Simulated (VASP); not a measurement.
# C, self-consistent run: which settings are enough?

C, sheet, 2 atoms in the cell. SCAN; PAW potentials C (PBE set). VASP 6.6.1.

Wanted: energy within 1 meV/atom.

What the run is for: comparing ways to reach the ground state; Accuracy asked: standard.

POSCAR:
```
C
1.0
    2.4610000000      0.0000000000      0.0000000000
    1.2305000000      2.1312885187      0.0000000000
    0.0000000000      0.0000000000     16.0000000000
C
2
Direct
    0.0000000000      1.0000000000      0.5000000000
    0.3333333333      0.3333333333      0.5000000000
```

## Way to the ground state (with a PBE run first, the time holds both)

| Way to the ground state (with a PBE run first, the time holds both) | Energy less reference (meV/atom) | Time (s) |
|---|---|---|
| plain run (ALGO Normal) | 0.0 | 50 |
| PBE orbitals, then all bands at once (ALGO All, ISEARCH 1) | 0.0 | 36 |
| PBE orbitals, then ALGO Normal | 0.0 | 38 |
| ALGO Fast | 0.0 | 107 |
| all bands at once from scratch | 0.0 | 45 |
| PBE orbitals, then damped steps (TIME 0.2) | 0.0 | 40 |
| PBE orbitals, then damped steps (TIME 0.5) | 0.0 | 36 |
| linear mixing | 0.0 | 36 |
| slow linear mixing | 0.0 | 51 |
| more empty bands | 0.0 | 129 |
| kinetic-energy density not mixed (LMIXTAU F) | 0.0 | 27 |

Chosen: kinetic-energy density not mixed (LMIXTAU F), the fastest of those that stay within the tolerance.

## The input

INCAR:
```
  METAGGA = SCAN
  LDIPOL = True
  IDIPOL = 3
  DIPOL = 0.5 0.5 0.500
  ISMEAR = 0
  SIGMA = 0.03
  LWAVE = False
  LCHARG = False
  ISIF = 0
  NELM = 100
  ALGO = Normal
  PREC = Accurate
  LASPH = True
  LREAL = False
  EDIFF = 1E-6
  GGA_COMPAT = False
  ENCUT = 580
  EFERMI = MIDGAP
  NELMDL = -8
  LMIXTAU = False
```

KPOINTS:
```
k-points
0
Gamma
  8 8 1
```

Commands:
```
cat potpaw_PBE.64/C/POTCAR > POTCAR
mpirun -np 1 vasp_std > vasp.out
```

The chosen input took VASP 6.6.1 27 s on 1 core (Intel Xeon 6975P-C (Granite Rapids)), a shared host.
